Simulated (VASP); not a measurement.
Computed with PBEsol GGA, VASP's PBE PAW potentials (set 64) (plane waves; VASP).

VASP ran on this input.

**INCAR**
```
ALGO  =  Normal
DIPOL  =  0.123 0.137 0.151
EDIFF  =  1E-7
ENCUT  =  520
GGA  =  PS
ISIF  =  2
ISMEAR  =  0
LASPH  =  .True.
LCALCPOL  =  .True.
LCHARG  =  .False.
LMAXMIX  =  4
LREAL  =  .False.
LWAVE  =  .False.
NELM  =  100
PREC  =  Accurate
SIGMA  =  0.01
SYSTEM  =  ZnO
```

POSCAR:
```
ZnO
5.2237710
  0.3099221322  -0.5368009623   0.0000000000
  0.3099221322   0.5368009623   0.0000000000
  0.0000000000   0.0000000000   1.0000000195
Zn O
2 2
Direct
  0.6666670000   0.3333330000   0.4924518804
  0.3333330000   0.6666670000  -0.0075481196
  0.6666670000   0.3333330000   0.8895481196
  0.3333330000   0.6666670000   0.3895481196
```

**KPOINTS**
```
Automatic mesh
0
Gamma
9 9 5
0 0 0
```

POTCAR, in this order: Zn O (PBE.64 set). Program: vasp_std.

Output

### OUTCAR
```
 ion  position               nearest neighbor table
   1  0.667  0.333  0.492-   4 1.95   4 1.95   4 1.95   3 2.07
   2  0.333  0.667  0.992-   3 1.95   3 1.95   3 1.95   4 2.07
   3  0.667  0.333  0.890-   2 1.95   2 1.95   2 1.95   1 2.07
   4  0.333  0.667  0.390-   1 1.95   1 1.95   1 1.95   2 2.07
  LATTYP: Found a hexagonal cell.
 ALAT       =     3.2379248681
 C/A-ratio  =     1.6133083116
 Subroutine PRICEL returns:
 Original cell was already a primitive cell.
 Subroutine GETGRP returns: Found 12 space group operations
The static configuration has the point symmetry C_3v.
 The point group associated with its full space group is C_6v.
The dynamic configuration has the point symmetry C_3v.
 Subroutine INISYM returns: Found 12 space group operations
 Subroutine IBZKPT returns following result:
 Found     36 irreducible k-points:

 Following reciprocal coordinates:
            Coordinates               Weight
  0.000000  0.000000  0.000000      1.000000
  0.111111  0.000000  0.000000      6.000000
  0.222222  0.000000  0.000000      6.000000
  0.333333  0.000000  0.000000      6.000000
  0.444444  0.000000  0.000000      6.000000
  0.111111  0.111111  0.000000      6.000000
  0.222222  0.111111  0.000000     12.000000
  0.333333  0.111111  0.000000     12.000000
  0.444444  0.111111  0.000000      6.000000
  0.222222  0.222222  0.000000      6.000000
  0.333333  0.222222  0.000000     12.000000
  0.333333  0.333333  0.000000      2.000000
  0.000000  0.000000  0.200000      2.000000
  0.111111  0.000000  0.200000     12.000000
  0.222222  0.000000  0.200000     12.000000
  0.333333  0.000000  0.200000     12.000000
  0.444444  0.000000  0.200000     12.000000
  0.111111  0.111111  0.200000     12.000000
  0.222222  0.111111  0.200000     24.000000
  0.333333  0.111111  0.200000     24.000000
  0.444444  0.111111  0.200000     12.000000
  0.222222  0.222222  0.200000     12.000000
  0.333333  0.222222  0.200000     24.000000
  0.333333  0.333333  0.200000      4.000000
  0.000000  0.000000  0.400000      2.000000
  0.111111  0.000000  0.400000     12.000000
  0.222222  0.000000  0.400000     12.000000
  0.333333  0.000000  0.400000     12.000000
  0.444444  0.000000  0.400000     12.000000
  0.111111  0.111111  0.400000     12.000000
  0.222222  0.111111  0.400000     24.000000
  0.333333  0.111111  0.400000     24.000000
  0.444444  0.111111  0.400000     12.000000
  0.222222  0.222222  0.400000     12.000000
  0.333333  0.222222  0.400000     24.000000
  0.333333  0.333333  0.400000      4.000000
 Subroutine IBZKPT_HF returns following result:
   k-points           NKPTS =     36   k-points in BZ     NKDIM =     36   number of bands    NBANDS=     22
   number of dos      NEDOS =    301   number of ions     NIONS =      4
   total plane-waves  NPLWV =  23040
   dimension x,y,z NGX =    24 NGY =   24 NGZ =   40
   dimension x,y,z NGXF=    48 NGYF=   48 NGZF=   80
   ions per type =               2   2
   PREC   = accura    normal or accurate (medium, high low for compatibility)
   ISTART =      0    job   : 0-new  1-cont  2-samecut
   ICHARG =      2    charge: 1-file 2-atom 10-const
   ISPIN  =      1    spin polarized calculation?
   LNONCOLLINEAR =      F non collinear calculations
   LSORBIT =      F    spin-orbit coupling
   INIWAV =      1    electr: 0-lowe 1-rand  2-diag
   ENCUT  =  520.0 eV  38.22 Ry    6.18 a.u.   6.02  6.02  9.71*2*pi/ulx,y,z
   NELM   =    100;   NELMIN=  2; NELMDL= -5     # of ELM steps
   EDIFF  = 0.1E-06   stopping-criterion for ELM
   LREAL  =      F    real-space projection
   NLSPLINE    = F    spline interpolate recip. space projectors
...
```

File OSZICAR:
```
       N       E                     dE             d eps       ncg     rms          rms(c)
DAV:   1     0.281962097614E+03    0.28196E+03   -0.19126E+04  1592   0.240E+03
DAV:   2     0.754153079414E+01   -0.27442E+03   -0.26374E+03  1710   0.440E+02
DAV:   3    -0.216132010327E+02   -0.29155E+02   -0.28823E+02  1830   0.153E+02
DAV:   4    -0.221775609298E+02   -0.56436E+00   -0.56348E+00  1770   0.225E+01
DAV:   5    -0.221820039014E+02   -0.44430E-02   -0.44428E-02  1848   0.193E+00    0.147E+01
DAV:   6    -0.192740184451E+02    0.29080E+01   -0.10332E+01  2886   0.717E+01    0.950E+00
DAV:   7    -0.194082728834E+02   -0.13425E+00   -0.23239E+00  1658   0.183E+01    0.559E+00
DAV:   8    -0.194203118422E+02   -0.12039E-01   -0.76212E-01  2370   0.857E+00    0.175E+00
DAV:   9    -0.193622820058E+02    0.58030E-01   -0.15831E-01  2504   0.724E+00    0.380E-01
DAV:  10    -0.193648466620E+02   -0.25647E-02   -0.53399E-02  1630   0.176E+00    0.135E-01
DAV:  11    -0.193647865511E+02    0.60111E-04   -0.19341E-03  2248   0.739E-01    0.395E-02
DAV:  12    -0.193648103394E+02   -0.23788E-04   -0.21169E-04  2234   0.352E-01    0.148E-02
DAV:  13    -0.193648134475E+02   -0.31081E-05   -0.21630E-05  1792   0.983E-02    0.878E-03
DAV:  14    -0.193648144378E+02   -0.99027E-06   -0.41139E-06  1790   0.305E-02    0.665E-03
DAV:  15    -0.193648136685E+02    0.76933E-06   -0.15624E-06  1862   0.122E-02    0.170E-03
DAV:  16    -0.193648135795E+02    0.88944E-07   -0.16621E-07  1028   0.397E-03
   1 F= -.19364814E+02 E0= -.19364814E+02  d E =-.199489E-15
```

File OUTCAR:
```
------------------------ aborting loop because EDIFF is reached ----------------------------------------
  FORCE on cell =-STRESS in cart. coord.  units (eV):
  Direction    XX          YY          ZZ          XY          YZ          ZX
  --------------------------------------------------------------------------------------
  Total        0.8586449      0.8586451     -1.1559609      0.0000000      0.0000000      0.0000000
  in kB       29.0052016     29.0052106    -39.0485987      0.0000000      0.0000000      0.0000000
  external PRESSURE =       6.3206045 kB  Pullay stress =       0.0000000 kB
  volume of cell :       47.43
      direct lattice vectors                 reciprocal lattice vectors
     1.618962247 -2.804125299  0.000000000     0.308839815 -0.178308723  0.000000000
     1.618962247  2.804125299  0.000000000     0.308839815  0.178308723  0.000000000
     0.000000000  0.000000000  5.223771102     0.000000000  0.000000000  0.191432584
 POSITION                                       TOTAL-FORCE (eV/Angst)
 -----------------------------------------------------------------------------------
      1.61896     -0.93471      2.57246        -0.000000      0.000000      0.447125
      1.61896      0.93471      5.18434        -0.000000      0.000000      0.447125
      1.61896     -0.93471      4.64680         0.000000      0.000000     -0.447125
      1.61896      0.93471      2.03491         0.000000     -0.000000     -0.447125
 -----------------------------------------------------------------------------------
    total drift:                                0.000001      0.001736      0.002002
  FREE ENERGIE OF THE ION-ELECTRON SYSTEM (eV)
  ---------------------------------------------------
  free  energy   TOTEN  =       -19.3648135795 eV

  energy  without entropy=      -19.3648135795  energy(sigma->0) =      -19.36481358

            Ionic dipole moment: p[ion]=(   -15.15349    -1.41328    10.74750 ) |e| Angst

 Total electronic dipole moment: p[elc]=(    -0.00000     0.00001     4.75572 ) |e| Angst
```
(Selected blocks of OUTCAR.)

The compound is ZnO in the wurtzite structure. It was relaxed first.
